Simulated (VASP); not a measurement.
Output of a VASP run:

OUTCAR:
```
 ion  position               nearest neighbor table
   1  0.333  0.667  0.152-   5 2.49   5 2.49   5 2.49   6 2.49   6 2.49   6 2.49
   2  0.667  0.333  0.450-   3 2.60   3 2.60   3 2.60   4 2.60   4 2.60   4 2.60
   3  0.333  0.667  0.526-   2 2.60   2 2.60   2 2.60
   4  0.333  0.667  0.375-   2 2.60   2 2.60   2 2.60
   5  0.667  0.333  0.083-   1 2.49   1 2.49   1 2.49
   6  0.667  0.333  0.221-   1 2.49   1 2.49   1 2.49
  LATTYP: Found a hexagonal cell.
 ALAT       =     3.2478893625
 C/A-ratio  =     7.3134649895
 Subroutine PRICEL returns:
 Original cell was already a primitive cell.
 Subroutine GETGRP returns: Found  6 space group operations
The static configuration has the point symmetry C_3v.
The dynamic configuration has the point symmetry C_3v.
 Subroutine INISYM returns: Found  6 space group operations
 Subroutine IBZKPT returns following result:
 Found     24 irreducible k-points:

 Following reciprocal coordinates:
            Coordinates               Weight
  0.000000  0.000000  0.000000      1.000000
  0.111111  0.000000  0.000000      6.000000
  0.222222  0.000000  0.000000      6.000000
  0.333333  0.000000  0.000000      6.000000
  0.444444  0.000000  0.000000      6.000000
  0.111111  0.111111  0.000000      6.000000
  0.222222  0.111111  0.000000     12.000000
  0.333333  0.111111  0.000000     12.000000
  0.444444  0.111111  0.000000      6.000000
  0.222222  0.222222  0.000000      6.000000
  0.333333  0.222222  0.000000     12.000000
  0.333333  0.333333  0.000000      2.000000
  0.000000  0.000000  0.500000      1.000000
  0.111111  0.000000  0.500000      6.000000
  0.222222  0.000000  0.500000      6.000000
  0.333333  0.000000  0.500000      6.000000
  0.444444  0.000000  0.500000      6.000000
  0.111111  0.111111  0.500000      6.000000
  0.222222  0.111111  0.500000     12.000000
  0.333333  0.111111  0.500000     12.000000
  0.444444  0.111111  0.500000      6.000000
  0.222222  0.222222  0.500000      6.000000
  0.333333  0.222222  0.500000     12.000000
  0.333333  0.333333  0.500000      2.000000
   k-points           NKPTS =     24   k-points in BZ     NKDIM =     24   number of bands    NBANDS=     22
   number of dos      NEDOS =    301   number of ions     NIONS =      6
   total plane-waves  NPLWV =  30720
   dimension x,y,z NGX =    16 NGY =   16 NGZ =  120
   dimension x,y,z NGXF=    32 NGYF=   32 NGZF=  240
   ions per type =               2   2   2
   PREC   = normal    normal or accurate (medium, high low for compatibility)
   ISTART =      0    job   : 0-new  1-cont  2-samecut
   ICHARG =      2    charge: 1-file 2-atom 10-const
   ISPIN  =      1    spin polarized calculation?
   LNONCOLLINEAR =      F non collinear calculations
   LSORBIT =      F    spin-orbit coupling
   INIWAV =      1    electr: 0-lowe 1-rand  2-diag
   ENCUT  =  400.0 eV  29.40 Ry    5.42 a.u.   5.30  5.30 38.74*2*pi/ulx,y,z
   NELM   =    100;   NELMIN=  4; NELMDL= -5     # of ELM steps
   EDIFF  = 0.1E-04   stopping-criterion for ELM
   LREAL  =      F    real-space projection
   NLSPLINE    = F    spline interpolate recip. space projectors
   LMAXMIX     =    4 max onsite mixed and CHGCAR
   VOSKOWN=      0    Vosko Wilk Nusair interpolation
   EDIFFG = -.3E-01   stopping-criterion for IOM
   NSW    =     20    number of steps for IOM
   NBLOCK =      1;   KBLOCK =     20    inner block; outer block
   IBRION =      2    ionic relax: 0-MD 1-quasi-New 2-CG
   NFREE  =      1    steps in history (QN), initial steepest desc. (CG)
   ISIF   =      2    stress and relaxation
   ISYM   =      2    0-nonsym 1-usesym 2-fastsym
   TEIN   =    0.0    initial temperature
   TEBEG  =    0.0;   TEEND  =   0.0 temperature during run
   SMASS  =  -3.00    Nose mass-parameter (am)
   PSTRESS=    0.0 pullay stress
   NELECT =      36.0000    total number of electrons
   EFERMI =   0.00;   METHOD = LEGACY
   ISMEAR =     0;   SIGMA  =   0.05  broadening in eV -4-tet -1-fermi 0-gaus
   IALGO  =     68    algorithm
...
```

OSZICAR:
```
...
RMM:   5    -0.416813250129E+02   -0.42977E-03   -0.82198E-03  1138   0.556E-01    0.141E-01
RMM:   6    -0.416814386118E+02   -0.11360E-03   -0.25335E-03  1351   0.256E-01    0.563E-02
RMM:   7    -0.416814439035E+02   -0.52917E-05   -0.29350E-04  1225   0.736E-02    0.482E-02
RMM:   8    -0.416814327942E+02    0.11109E-04   -0.13892E-04   988   0.520E-02    0.259E-02
RMM:   9    -0.416814380270E+02   -0.52327E-05   -0.34499E-05   725   0.301E-02
   2 F= -.41681438E+02 E0= -.41681438E+02  d E =-.302599E+00
       N       E                     dE             d eps       ncg     rms          rms(c)
DAV:   1    -0.416933022075E+02   -0.11869E-01   -0.26351E+00  1272   0.813E+00    0.137E+00
RMM:   2    -0.417021993902E+02   -0.88972E-02   -0.11899E-01  1062   0.213E+00    0.787E-01
RMM:   3    -0.417043325605E+02   -0.21332E-02   -0.21399E-02  1134   0.881E-01    0.507E-01
RMM:   4    -0.417044708622E+02   -0.13830E-03   -0.33225E-03  1140   0.365E-01    0.217E-01
RMM:   5    -0.417045049839E+02   -0.34122E-04   -0.94550E-04  1190   0.187E-01    0.346E-02
RMM:   6    -0.417045220285E+02   -0.17045E-04   -0.26764E-04  1171   0.829E-02    0.252E-02
RMM:   7    -0.417045228782E+02   -0.84977E-06   -0.19280E-05   660   0.230E-02
   3 F= -.41704523E+02 E0= -.41704523E+02  d E =-.325684E+00
       N       E                     dE             d eps       ncg     rms          rms(c)
DAV:   1    -0.417043825273E+02    0.13950E-03   -0.17195E-02  1326   0.657E-01    0.103E-01
RMM:   2    -0.417044460495E+02   -0.63522E-04   -0.73888E-04  1044   0.169E-01    0.650E-02
RMM:   3    -0.417044614694E+02   -0.15420E-04   -0.12639E-04   964   0.698E-02    0.410E-02
RMM:   4    -0.417044648811E+02   -0.34117E-05   -0.20422E-05   655   0.297E-02
   4 F= -.41704465E+02 E0= -.41704465E+02  d E =-.325626E+00
       N       E                     dE             d eps       ncg     rms          rms(c)
DAV:   1    -0.417053804678E+02   -0.91900E-03   -0.14971E-01  1164   0.196E+00    0.285E-01
RMM:   2    -0.417058693424E+02   -0.48887E-03   -0.66184E-03  1056   0.506E-01    0.187E-01
RMM:   3    -0.417059771446E+02   -0.10780E-03   -0.10746E-03  1119   0.205E-01    0.113E-01
RMM:   4    -0.417059881204E+02   -0.10976E-04   -0.17790E-04  1062   0.863E-02    0.395E-02
RMM:   5    -0.417059903818E+02   -0.22614E-05   -0.44954E-05   786   0.422E-02
   5 F= -.41705990E+02 E0= -.41705990E+02  d E =-.152550E-02
       N       E                     dE             d eps       ncg     rms          rms(c)
DAV:   1    -0.417059965370E+02   -0.84166E-05   -0.73047E-04  1326   0.137E-01    0.236E-02
RMM:   2    -0.417059997560E+02   -0.32190E-05   -0.37101E-05   775   0.379E-02    0.141E-02
RMM:   3    -0.417060007621E+02   -0.10061E-05   -0.66686E-06   549   0.164E-02    0.805E-03
RMM:   4    -0.417060013587E+02   -0.59668E-06   -0.13702E-06   445   0.794E-03
   6 F= -.41706001E+02 E0= -.41706001E+02  d E =-.153648E-02
       N       E                     dE             d eps       ncg     rms          rms(c)
DAV:   1    -0.417060540293E+02   -0.53267E-04   -0.10082E-02  1134   0.512E-01    0.764E-02
RMM:   2    -0.417060821369E+02   -0.28108E-04   -0.41832E-04  1048   0.129E-01    0.470E-02
RMM:   3    -0.417060879702E+02   -0.58333E-05   -0.74167E-05   918   0.533E-02    0.289E-02
RMM:   4    -0.417060876481E+02    0.32217E-06   -0.10907E-05   595   0.221E-02
   7 F= -.41706088E+02 E0= -.41706088E+02  d E =-.862893E-04
```

### OUTCAR
```
------------------------ aborting loop because EDIFF is reached ----------------------------------------
  FORCE on cell =-STRESS in cart. coord.  units (eV):
  Direction    XX          YY          ZZ          XY          YZ          ZX
  --------------------------------------------------------------------------------------
  Total        0.0041283      0.0041283      0.0437231      0.0000000      0.0000000     -0.0000000
  in kB        0.0304810      0.0304810      0.3228224      0.0000000      0.0000000     -0.0000000
  external PRESSURE =       0.1279281 kB  Pullay stress =       0.0000000 kB
  volume of cell :      217.00
      direct lattice vectors                 reciprocal lattice vectors
     3.247889363  0.000000000  0.000000000     0.307892261  0.177761681  0.000000000
    -1.623944681  2.812754679  0.000000000     0.000000000  0.355523362  0.000000000
     0.000000000  0.000000000 23.753325142     0.000000000  0.000000000  0.042099369
 POSITION                                       TOTAL-FORCE (eV/Angst)
 -----------------------------------------------------------------------------------
     -0.00000      1.87517      3.60008        -0.000000      0.000000      0.004321
      1.62395      0.93758     10.69578        -0.000000      0.000000      0.013232
     -0.00000      1.87517     12.39035         0.000000     -0.000000     -0.002150
     -0.00000      1.87517      9.00179         0.000000      0.000000     -0.001553
      1.62395      0.93758      2.05857        -0.000000      0.000000     -0.008785
      1.62395      0.93758      5.14244         0.000000     -0.000000     -0.005064
 -----------------------------------------------------------------------------------
    total drift:                               -0.000601      0.000347     -0.001607
  FREE ENERGIE OF THE ION-ELECTRON SYSTEM (eV)
  ---------------------------------------------------
  free  energy   TOTEN  =       -41.7060876481 eV

  energy  without entropy=      -41.7060876481  energy(sigma->0) =      -41.70608765

 reached required accuracy - stopping structural energy minimisation
```
(Selected blocks of OUTCAR.)

POSCAR:
```
MoSeS
1
    3.2478893625     0.0000000000     0.0000000000
   -1.6239446812     2.8127546791     0.0000000000
    0.0000000000     0.0000000000    23.7533251423
Mo Se S
2 2 2
Direct
  0.3333330000   0.6666670000   0.1515900000
  0.6666670000   0.3333330000   0.4502800000
  0.3333330000   0.6666670000   0.5259400000
  0.3333330000   0.6666670000   0.3745700000
  0.6666670000   0.3333330000   0.0825400000
  0.6666670000   0.3333330000   0.2206800000
```

Problem. Reconstruct the remaining input files.

Solution. One answer among several that fit: the input of the run itself, PBE GGA, plane waves, VASP's PBE PAW potentials (set 64).

INCAR:
```
SYSTEM = MoSeS
PREC = Normal
ENCUT = 400
EDIFF = 1E-5
NELM = 100
ALGO = Fast
LREAL = .FALSE.
LASPH = .TRUE.
ISMEAR = 0
SIGMA = 0.05
GGA = PE
LMAXMIX = 4
LWAVE = .FALSE.
LCHARG = .FALSE.
NELMIN = 4
IBRION = 2
ISIF = 2
NSW = 20
EDIFFG = -0.03
```

**KPOINTS**
```
Regular mesh
0
G
9 9 2
0 0 0
```

POTCAR, in this order: Mo Se S (PBE.64 set). Program: vasp_std.

The cell is a sheet with vacuum, built from a database entry that may be metastable or hypothetical.
